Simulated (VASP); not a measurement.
Input:

```
CELL_PARAMETERS angstrom
      3.02988     0.00000     0.00000
      0.00000     2.92501     0.00000
      0.00000     0.00000     2.91617
ATOMIC_POSITIONS crystal
  Al 0.50000 0.50000 0.50000
  Ru 0.03147 0.00000 0.00000
```

The numbers are results of PBE GGA, VASP's PBE PAW potentials (set 64) (plane waves; VASP), not measurements. Run with 400 eV cut-off, 11×11×11 Γ-centred mesh, first-order Methfessel-Paxton smearing of 0.10 eV, potentials Al Ru_pv.

Problem. Predict the energy per atom (σ→0), pressure, largest force, band gap (on the k-mesh) with the smallest direct gap where there is one.

Solution. 
```
Quantity                                                     Value
------------------------  ----------------------------------------
band gap (on the k-mesh)  none (metal, semimetal or under 0.01 eV)
energy per atom (σ→0)                       -682.7 kJ/mol of atoms
pressure                                                 11.25 GPa
largest force                                           0.892 eV/Å
```

Total energies compare only between runs with the same potentials, cut-off and functional.

The compound is RuAl in the CsCl type structure. The cell was not relaxed at this level, atoms are displaced from their ideal sites. The electron count is odd and the run is not spin-polarised, which forces a metal.
